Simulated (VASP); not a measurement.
Consider the following.

```yaml
crystal:
  lattice:
    - [0.00000, 2.95422, 2.95422]
    - [2.95422, 0.00000, 2.95422]
    - [2.95422, 2.95422, 0.00000]
  atoms:
    - { symbol: Hg, position: [0.00000, 0.00000, 0.00000] }
    - { symbol: S, position: [0.25000, 0.25000, 0.25000] }
```

Method: r2SCAN+rVV10, VASP's PBE PAW potentials (set 64) (plane waves; VASP 6.6.1). Run with 400 eV cut-off, 12×12×12 Γ-centred mesh, tetrahedra with Blöchl corrections, potentials Hg S.

Task: Give the energies of bands 2 to 11 at the high-symmetry points, in eV from the Fermi level.

Result: 
| band | Γ | X | U | L | W |
|---|---|---|---|---|---|
| 2 | -7.19 | -7.01 | -6.91 | -6.98 | -6.83 |
| 3 | -7.19 | -6.56 | -6.68 | -6.98 | -6.70 |
| 4 | -7.19 | -6.56 | -6.47 | -6.21 | -6.38 |
| 5 | -6.27 | -6.12 | -6.20 | -6.21 | -6.34 |
| 6 | -6.27 | -5.86 | -5.65 | -5.88 | -5.54 |
| 7 | -0.25 | -4.84 | -5.08 | -5.47 | -5.12 |
| 8 | 0.00 | -2.30 | -2.85 | -0.96 | -2.77 |
| 9 | 0.00 | -2.30 | -1.86 | -0.96 | -2.33 |
| 10 | 0.00 | 3.42 | 3.57 | 1.84 | 4.08 |
| 11 | 6.47 | 3.68 | 4.99 | 7.17 | 5.55 |

It has no gap at this level: it comes out as a metal or semimetal.

The structure comes from a measured HgS entry (F-43m) of the Crystallography Open Database, whose conditions weren't checked. It was relaxed first.
